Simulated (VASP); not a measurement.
OSZICAR of a VASP run on HfB₂ (AlB2 type):

### OSZICAR
```
       N       E                     dE             d eps       ncg     rms          rms(c)
DAV:   1     0.353992070152E+02    0.35399E+02   -0.94834E+03  2280   0.149E+03
DAV:   2    -0.293888759391E+02   -0.64788E+02   -0.60431E+02  2864   0.274E+02
DAV:   3    -0.312642761879E+02   -0.18754E+01   -0.18288E+01  2948   0.349E+01
DAV:   4    -0.312775726392E+02   -0.13296E-01   -0.13277E-01  2736   0.305E+00
DAV:   5    -0.312776873406E+02   -0.11470E-03   -0.11469E-03  2924   0.223E-01    0.707E+01
DAV:   6    -0.286949744565E+02    0.25827E+01   -0.55161E+00  2660   0.170E+01    0.505E+01
DAV:   7    -0.286401155057E+02    0.54859E-01   -0.20736E+00  2808   0.106E+01    0.121E+01
DAV:   8    -0.285300520697E+02    0.11006E+00   -0.69834E-01  2636   0.631E+00    0.215E+00
DAV:   9    -0.285238396085E+02    0.62125E-02   -0.43448E-02  2596   0.176E+00    0.338E-01
DAV:  10    -0.285237391873E+02    0.10042E-03   -0.11579E-03  2796   0.319E-01    0.394E-01
DAV:  11    -0.285237377177E+02    0.14696E-05   -0.54858E-05  2720   0.633E-02    0.840E-02
DAV:  12    -0.285237365273E+02    0.11904E-05   -0.27738E-06  2608   0.145E-02    0.374E-02
DAV:  13    -0.285237365237E+02    0.36043E-08   -0.14003E-07  1484   0.349E-03
   1 F= -.21447105E+02 E0= -.21447145E+02  d E =-.214471E+02
```

### Question
Which electronic solver shows in the log?

### Answer
It is blocked Davidson (ALGO = Normal, or the opening steps of other solvers). The INCAR had ALGO = Normal.

### Question
Can the final energy be trusted as converged?

### Answer
The calculation finished and met its thresholds. It stopped with EDIFF = 1E-6, NELM = 100, NSW = 40 and EDIFFG = -0.02 after 1 ionic step (LDA (Ceperley-Alder, Perdew-Zunger), plane waves, VASP's LDA PAW potentials (set 64)).

The compound is HfB2 in the AlB2 type structure. This run relaxes it under an external pressure of 45 GPa (PSTRESS = 450), so F in the last line is the enthalpy, which includes the pV term. The electronic energy is the -28.524 eV of the last DAV line.
